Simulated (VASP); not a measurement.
# SrSeBr (P1) in VASP: single point with PBE

Aim: the single point of SrSeBr with PBE.

Program: VASP 6.6.1. These are calculated values, not measurements. Logs are shortened: lines on timing, memory, paths and dates and some standing lists are left out, and cuts for length are marked.

## 1. Starting point

The typed cell holds 6 atoms: a = 4.555 Å, b = 4.556 Å, c = 7.935 Å, α = 90.89°, β = 88.40°, γ = 88.22°.

The cell was built by a generator and needn't be a form met in nature.

## 2. Single point, PBE

Contents of INCAR:

```
SYSTEM = SrSeBr
ALGO     = Fast           ! electronic algorithm
EDIFF    = 1E-7           ! SCF threshold, eV
ENCUT    = 520            ! plane-wave cutoff, eV
GGA      = PE             ! functional
ISIF     = 2              ! what is computed and relaxed
ISMEAR   = -1             ! smearing method
LASPH    = .TRUE.         ! aspherical terms in the spheres
LCHARG   = .FALSE.        ! write CHGCAR
LREAL    = .FALSE.        ! projectors in reciprocal space
LWAVE    = .FALSE.        ! write WAVECAR
NBANDS   = 32             ! bands
NELM     = 100            ! most SCF steps
PREC     = Accurate       ! precision mode
SIGMA    = 0.1            ! smearing width, eV
```

Contents of KPOINTS:

```
k-points
0
G
  4 4 3
  0 0 0
```

Contents of POSCAR:

```
SrSeBr
1.0
    4.5537779200      0.0710502500      0.0649221200
    0.0710502500      4.5553302600     -0.0365820200
    0.1094831000     -0.0616905300      7.9336895400
Sr Se Br
2 2 2
Direct
    0.2420220000      0.2748450000      0.1723090000
    0.7597940000      0.6758210000      0.8413550000
    0.7531820000      0.2419150000      0.0310010000
    0.3011660000      0.7592960000      0.0121900000
    0.2038580000      0.1395240000      0.6473180000
    0.7930220000      0.8022230000      0.3325930000
```

Potentials or basis: VASP PAW PBE potentials, release 64 (Sr_sv, Se, Br).

Command:

```
> cat potpaw_PBE.64/Sr_sv/POTCAR potpaw_PBE.64/Se/POTCAR potpaw_PBE.64/Br/POTCAR > POTCAR
> mpirun -np 1 vasp_std > vasp.out
```

OUTCAR:

```text
SYSTEM = SrSeBr
   EDIFF = 1E-7
   ENCUT = 520
   GGA = PE
   ISIF = 2
   ISMEAR = -1
   LASPH = .TRUE.
   LREAL = .FALSE.
   NELM = 100
   PREC = Accurate

 ion  position               nearest neighbor table
   1  0.242  0.275  0.172-   3 2.53   3 2.55   4 2.58   4 2.66   6 3.26   6 3.32   6 3.53   6 3.76
                             5 3.83   2 3.91   2 3.98   2 4.35   2 4.43
   2  0.760  0.676  0.841-   4 2.47   3 2.50   4 2.88   3 2.96   5 3.33   5 3.44   5 3.64   5 3.90
                             1 3.91   6 3.94   1 3.98   1 4.35   1 4.43
   3  0.753  0.242  0.031-   2 2.50   1 2.53   1 2.55   2 2.96
   4  0.301  0.759  0.012-   2 2.47   1 2.58   1 2.66   2 2.88
   5  0.204  0.140  0.647-   2 3.33   2 3.44   2 3.64   1 3.83   2 3.90
   6  0.793  0.802  0.333-   1 3.26   1 3.32   1 3.53   1 3.76   2 3.94

  LATTYP: Found a triclinic cell.
 ALAT       =     4.5547948762
 B/A-ratio  =     2.0327411782
 C/A-ratio  =     1.0002714302
 COS(alpha) =     0.0019286699
 COS(beta)  =     0.0310734404
 COS(gamma) =     0.5158785598

  Lattice vectors:

 A1 = (  -4.5537779200,  -0.0710502500,  -0.0649221200)
 A2 = (  -4.6632610200,  -0.0093597200,  -7.9986116600)
 A3 = (  -0.0710502500,  -4.5553302600,   0.0365820200)

Analysis of symmetry for initial positions (statically):
=====================================================================
 Subroutine PRICEL returns:
 Original cell was already a primitive cell.

 Routine SETGRP: Setting up the symmetry group for a
 triclinic supercell.

 Subroutine GETGRP returns: Found  1 space group operations
 (whereof  1 operations were pure point group operations)
 out of a pool of  2 trial point group operations.

The static configuration has the point symmetry C_1 .

Analysis of symmetry for dynamics (positions and initial velocities):
=====================================================================
 Subroutine PRICEL returns:
 Original cell was already a primitive cell.

 Routine SETGRP: Setting up the symmetry group for a
 triclinic supercell.

 Subroutine GETGRP returns: Found  1 space group operations
 (whereof  1 operations were pure point group operations)
 out of a pool of  2 trial point group operations.

The dynamic configuration has the point symmetry C_1 .

 Subroutine INISYM returns: Found  1 space group operations
 (whereof  1 operations are pure point group operations),
 and found     1 'primitive' translations

----------------------------------------------------------------------------------------

                                     Primitive cell

  volume of cell :     164.4929

  direct lattice vectors                    reciprocal lattice vectors
     4.553777920  0.071050250  0.064922120     0.219695338 -0.003451187 -0.003058581
     0.071050250  4.555330260 -0.036582020    -0.003451187  0.219590975  0.001755114
     0.109483100 -0.061690530  7.933689540    -0.001813701  0.001040769  0.126077882

  length of vectors
     4.554794876  4.556031185  7.934684744     0.219743730  0.219625107  0.126095222

  position of ions in fractional coordinates (direct lattice)
     0.242022000  0.274845000  0.172309000
     0.759794000  0.675821000  0.841355000
     0.753182000  0.241915000  0.031001000
     0.301166000  0.759296000  0.012190000
     0.203858000  0.139524000  0.647318000
     0.793022000  0.802223000  0.332593000

  ion indices of the primitive-cell ions
   primitive index   ion index
                 1           1
                 2           2
                 3           3
                 4           4
                 5           5
                 6           6

----------------------------------------------------------------------------------------

 KPOINTS: k-points

Automatic generation of k-mesh.
 Grid dimensions read from file:
 generate k-points for:    4    4    3

 Generating k-lattice:

  Cartesian coordinates                     Fractional coordinates (reciprocal lattice)
     0.054923834 -0.000862797 -0.000764645     0.250000000  0.000000000 -0.000000000
    -0.000862797  0.054897744  0.000438779     0.000000000  0.250000000 -0.000000000
    -0.000604567  0.000346923  0.042025961     0.000000000  0.000000000  0.333333333

  Length of vectors
     0.054935933  0.054906277  0.042031741

  Shift w.r.t. Gamma in fractional coordinates (k-lattice)
     0.000000000  0.000000000  0.000000000

 Subroutine IBZKPT returns following result:
 ===========================================

 Found     26 irreducible k-points:

 Following reciprocal coordinates:
            Coordinates               Weight
  0.000000  0.000000  0.000000      1.000000
  0.250000  0.000000 -0.000000      2.000000
  0.500000  0.000000 -0.000000      1.000000
 -0.000000  0.250000 -0.000000      2.000000
  0.250000  0.250000 -0.000000      2.000000
  0.500000  0.250000 -0.000000      2.000000
[... 16 lines left out ...]
  0.000000 -0.250000  0.333333      2.000000
  0.250000 -0.250000  0.333333      2.000000
 [... further k-points ...]
   k-points           NKPTS =     26   k-points in BZ     NKDIM =     26   number of bands    NBANDS=     32
   number of dos      NEDOS =    301   number of ions     NIONS =      6
   total plane-waves  NPLWV =  77760
   dimension x,y,z NGX =    36 NGY =   36 NGZ =   60
   dimension x,y,z NGXF=    72 NGYF=   72 NGZF=  120
   ions per type =               2   2   2
   NGX,Y,Z   is equivalent  to a cutoff of  13.14, 13.14, 12.57 a.u.
   NGXF,Y,Z  is equivalent  to a cutoff of  26.28, 26.27, 25.14 a.u.
 SYSTEM =  SrSeBr
   PREC   = accura    normal or accurate (medium, high low for compatibility)
   ISTART =      0    job   : 0-new  1-cont  2-samecut
   ICHARG =      2    charge: 1-file 2-atom 10-const
   ISPIN  =      1    spin polarized calculation?
   LNONCOLLINEAR =      F non collinear calculations
   LSORBIT =      F    spin-orbit coupling
   LASPH  =      T    aspherical Exc in radial PAW
   ENCUT  =  520.0 eV  38.22 Ry    6.18 a.u.   8.47  8.47 14.75*2*pi/ulx,y,z
   NELM   =    100;   NELMIN=  2; NELMDL= -5     # of ELM steps
   EDIFF  = 0.1E-06   stopping-criterion for ELM
   LREAL  =      F    real-space projection
   EDIFFG = 0.1E-05   stopping-criterion for IOM
   NSW    =      0    number of steps for IOM
   IBRION =     -1    ionic relax: 0-MD 1-quasi-New 2-CG
   NFREE  =      0    steps in history (QN), initial steepest desc. (CG)
   ISIF   =      2    stress and relaxation
   ISYM   =      2    0-nonsym 1-usesym 2-fastsym
   POTIM  = 0.5000    time-step for ionic-motion
   TEBEG  =    0.0;   TEEND  =   0.0 temperature during run
   PSTRESS=    0.0 pullay stress
   NELECT =      46.0000    total number of electrons
   NUPDOWN=      -1.0000    fix difference up-down
   EMIN   =  10.00;   EMAX   =-10.00  energy-range for DOS
   EFERMI =   0.00;   METHOD = LEGACY
   ISMEAR =    -1;   SIGMA  =   0.10  broadening in eV -4-tet -1-fermi 0-gaus
   EFERMI_NEDOS =   21; number of points for ismear=-14 and -15
   IALGO  =     68    algorithm
   IMIX   =      4    mixing-type and parameters
     AMIX     =   0.40;   BMIX     =  1.00
     AMIX_MAG =   1.60;   BMIX_MAG =  1.00
  volume/ion in A,a.u.               =      27.42       185.01
  Fermi-wavevector in a.u.,A,eV,Ry     =   1.070562  2.023068 15.593672  1.146103
  Thomas-Fermi vector in A             =   2.206276
   LORBIT       =      0    0 simple, 1 ext, 2 COOP (PROOUT), +10 PAW based schemes
   GGA     = PE    functional components
   LHFCALC =     F    Hartree Fock is set to
   AEXX    =    0.0000 exact exchange contribution
   IVDW    =     0    specifies the selected vdW correction
   LEPSILON=     F    determine dielectric tensor
   LRPA    =     F    only Hartree local field effects (RPA)
 non-spin polarized calculation
 RMM-DIIS sequential band-by-band and
  energy-cutoff  :      520.00
  volume of cell :      164.49
 maximum number of plane-waves:      4446
 NGX is ok and might be reduce to    36
   NGX = 17   NGY = 17   NGZ = 29

 number of electron      46.0000000 magnetization

 Free energy of the ion-electron system (eV)
  ---------------------------------------------------
  ext. energy  EPLUGINS =         0.00000000
  ---------------------------------------------------
  free energy    TOTEN  =       -16.90887656 eV

  energy without entropy =      -16.72335242  energy(sigma->0) =      -16.81611449

 E-fermi :   1.8373     XC(G=0):  -8.9026

 val. band max:        1.8275134888   @ k =   0.5000  -0.2500   0.3333
 cond. band min:       1.8556431965   @ k =   0.2500   0.5000  -0.0000
 fundamental gap:      0.0281297077
 Fermi energy:         1.8372962737

 k-point     1 :       0.0000    0.0000    0.0000
  band No.  band energies     occupation
      1     -31.8301      2.00000
      2     -31.5771      2.00000
      3     -14.8101      2.00000
      4     -14.2407      2.00000
      5     -14.0830      2.00000
      6     -13.9754      2.00000
[... 24 lines left out ...]
     31       8.9103      0.00000
     32       9.3576      0.00000

 k-point     2 :       0.2500    0.0000   -0.0000
  band No.  band energies     occupation
      1     -31.8266      2.00000
      2     -31.5743      2.00000
      3     -14.9110      2.00000
      4     -14.4667      2.00000
      5     -14.0990      2.00000
      6     -14.0012      2.00000
[... 24 lines left out ...]
     31       8.4414      0.00000
     32       9.1277      0.00000

 k-point     3 :       0.5000    0.0000   -0.0000
  band No.  band energies     occupation
      1     -31.8230      2.00000
      2     -31.5714      2.00000
      3     -15.0339      2.00000
      4     -14.6494      2.00000
      5     -14.0909      2.00000
      6     -13.9947      2.00000
[... 24 lines left out ...]
     31       8.9656      0.00000
     32       9.2653      0.00000

 k-point     4 :      -0.0000    0.2500   -0.0000
  band No.  band energies     occupation
      1     -31.8271      2.00000
      2     -31.5747      2.00000
      3     -14.8129      2.00000
      4     -14.4130      2.00000
      5     -14.1362      2.00000
      6     -14.0153      2.00000
[... 654 lines left out ...]
     31       8.3582      0.00000
     32       8.5395      0.00000

 k-point    23 :       0.0000   -0.2500    0.3333
  band No.  band energies     occupation
      1     -31.8271      2.00000
      2     -31.5747      2.00000
      3     -14.8141      2.00000
      4     -14.4131      2.00000
      5     -14.1364      2.00000
      6     -14.0159      2.00000
[... 24 lines left out ...]
     31       8.5724      0.00000
     32       9.1227      0.00000

 k-point    24 :       0.2500   -0.2500    0.3333
  band No.  band energies     occupation
      1     -31.8239      2.00000
      2     -31.5716      2.00000
      3     -14.8900      2.00000
      4     -14.5985      2.00000
      5     -14.1617      2.00000
      6     -14.0371      2.00000
[... 24 lines left out ...]
     31       8.4838      0.00000
     32       8.9470      0.00000

 [... further k-points ...]
[... 5 lines left out ...]
  --------------------------------------------------------------------------------------
  -------------------------------------------------------------------------------------
  Total       23.0209801     17.2442875     17.5667848      0.2226110     -4.1135219     -3.6212205
  in kB      224.2266772    167.9611063    171.1022631      2.1682537    -40.0661194    -35.2710548
  external PRESSURE =     187.7633489 kB  Pullay stress =       0.0000000 kB

 VOLUME and BASIS-vectors are now :
 -----------------------------------------------------------------------------
  energy-cutoff  :      520.00
  volume of cell :      164.49
      direct lattice vectors                 reciprocal lattice vectors
     4.553777920  0.071050250  0.064922120     0.219695338 -0.003451187 -0.003058581
     0.071050250  4.555330260 -0.036582020    -0.003451187  0.219590975  0.001755114
     0.109483100 -0.061690530  7.933689540    -0.001813701  0.001040769  0.126077882

 POSITION                                       TOTAL-FORCE (eV/Angst)
 -----------------------------------------------------------------------------------
      1.14051      1.25858      1.37270        -0.039701     -0.413408      6.039893
      3.60006      3.08067      6.69965         2.912252      2.116505     -6.044769
      3.45041      1.15360      0.28600        -0.146242     -2.369370     -0.796762
      1.42673      3.47949      0.08849        -2.744352      0.711854     -0.043324
      1.00911      0.61013      5.14375         0.099686      0.263778     -0.019859
      3.70466      3.69022      2.66083        -0.081643     -0.309360      0.864822
 -----------------------------------------------------------------------------------
    total drift:                               -0.000305     -0.000453      0.000079

  FREE ENERGIE OF THE ION-ELECTRON SYSTEM (eV)
  ---------------------------------------------------
  free  energy   TOTEN  =       -16.9088765563 eV

  energy  without entropy=      -16.7233524203  energy(sigma->0) =      -16.81611449
```

Wall time 3 min (1 thread of Intel Xeon Platinum 8488C (Sapphire Rapids), shared host); peak memory 0.34 GiB.

Results:

```yaml
Free_energy: -16.9089 eV
Pressure: 18.8 GPa
Largest_force: 7.036 eV/Å
Band_gap_on_the_k_mesh: none (metal or under the smearing width)
```

Forces on the atoms (eV/Å):
```
Sr  -0.040 -0.413  6.040
Sr   2.912  2.117 -6.045
Se  -0.146 -2.369 -0.797
Se  -2.744  0.712 -0.043
Br   0.100  0.264 -0.020
Br  -0.082 -0.309  0.865
```

Stress tensor (GPa, compression positive):
```
22.42  0.22 -3.53
 0.22 16.80 -4.01
-3.53 -4.01 17.11
```

Caveat: so large a pressure means that the cell lies far from this level's equilibrium, or that cutoff or potentials fall short; forces of over 1 eV/Å show positions far from the minimum, so gaps and moduli don't describe the material at rest.
